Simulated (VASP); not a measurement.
OSZICAR of a VASP run on MoPt2 (sg71):

OSZICAR:
```
       N       E                     dE             d eps       ncg     rms          rms(c)
DAV:   1     0.244199514635E+03    0.24420E+03   -0.16140E+04 24632   0.132E+03
DAV:   2    -0.173722814601E+02   -0.26157E+03   -0.25195E+03 26556   0.383E+02
DAV:   3    -0.266134866418E+02   -0.92412E+01   -0.89198E+01 28484   0.652E+01
DAV:   4    -0.267633252326E+02   -0.14984E+00   -0.14911E+00 26316   0.788E+00
DAV:   5    -0.267661358815E+02   -0.28106E-02   -0.28064E-02 27648   0.995E-01    0.219E+01
DAV:   6    -0.252996883187E+02    0.14664E+01   -0.34275E+00 24304   0.153E+01    0.992E+00
DAV:   7    -0.252615478780E+02    0.38140E-01   -0.16465E+00 26508   0.932E+00    0.462E+00
DAV:   8    -0.250777395504E+02    0.18381E+00   -0.66317E-01 26394   0.682E+00    0.284E+00
DAV:   9    -0.250675003700E+02    0.10239E-01   -0.34871E-02 25852   0.153E+00    0.104E+00
DAV:  10    -0.250672156344E+02    0.28474E-03   -0.14172E-03 29024   0.341E-01    0.202E-01
DAV:  11    -0.250671004107E+02    0.11522E-03   -0.20300E-04 25486   0.129E-01    0.397E-02
DAV:  12    -0.250671071352E+02   -0.67245E-05   -0.23605E-05 27160   0.407E-02    0.181E-02
DAV:  13    -0.250671096233E+02   -0.24882E-05   -0.20860E-06 21872   0.114E-02    0.654E-03
DAV:  14    -0.250671099873E+02   -0.36391E-06   -0.78974E-07 13788   0.733E-03
   1 F= -.25067110E+02 E0= -.25065857E+02  d E =-.250583E-02  mag=    -0.0000    -0.0000     0.0000
       N       E                     dE             ncg
```

Problem. Which electronic solver shows in the log?

Solution. It is blocked Davidson (ALGO = Normal, or the opening steps of other solvers). The INCAR had ALGO = Normal.

Problem. How was spin treated?

Solution. With non-collinear spinors: mag has three components.

Problem. Can the final energy be trusted as converged?

Solution. Self-consistency was reached. It stopped with EDIFF = 1E-6, NELM = 100 (PBE GGA with spin-orbit coupling, plane waves, VASP's PBE PAW potentials (set 64)).

The compound is MoPt2 in the sg71 structure. It was relaxed first.
